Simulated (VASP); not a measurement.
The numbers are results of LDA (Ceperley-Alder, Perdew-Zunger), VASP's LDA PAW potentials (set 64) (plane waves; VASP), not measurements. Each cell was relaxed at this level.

Task: Which of these has an unstable (imaginary) mode at Γ?
(A) BN, P6_3/mmc (194), hypothetical layer stacking with N directly over N
(B) FeS, P4/nmm (129), run without magnetic moments
(C) NaI, Fm-3m (225)
(D) SnTe, Fm-3m (225)

Result: A, BN, P6_3/mmc (194), with N over N. Ordinary hexagonal BN has the same space group but stacks B over N. Its optical Γ-point modes are 42i (×2), 98, 779, 815, 1380 (×4) cm⁻¹.
